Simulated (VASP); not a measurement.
Fe (space group Fm-3m): the measured cell of entry 7204807 of the Crystallography Open Database is

```cif
data_Fe
_chemical_formula_sum 'Fe1'
_space_group_name_H-M_alt 'P 1'
_space_group_IT_number 1
_cell_length_a 2.56161
_cell_length_b 2.56161
_cell_length_c 2.56161
_cell_angle_alpha 60.000
_cell_angle_beta 60.000
_cell_angle_gamma 60.000
loop_
_space_group_symop_operation_xyz
  'x, y, z'
loop_
_atom_site_label
_atom_site_type_symbol
_atom_site_fract_x
_atom_site_fract_y
_atom_site_fract_z
_atom_site_occupancy
Fe1 Fe 0.00000 0.00000 0.00000 1
```

Method: PBEsol GGA, VASP's PBE PAW potentials (set 64) (plane waves; VASP). Settings: 400 eV cut-off, 21×21×21 Γ-centred mesh, tetrahedra with Blöchl corrections, potentials Fe.

The calculation is for a static lattice at zero pressure; the measurement, whose temperature isn't given here, holds thermal and zero-point expansion. The entry's conditions were not checked, so it may have been measured under pressure.

Task: How far does the relaxed conventional cell lie from the measured one?

Result: 
```csv
,measured,computed,difference
a (Å),3.623,3.401,-6.1 %
V (Å³/atom),11.89,9.83,-17.3 %
```

The structure comes from a measured Fe entry (Fm-3m) of the Crystallography Open Database, whose conditions weren't checked. It was relaxed first, which changed the volume by -17 %. Symmetry was kept, so distortions that lower it aren't found.
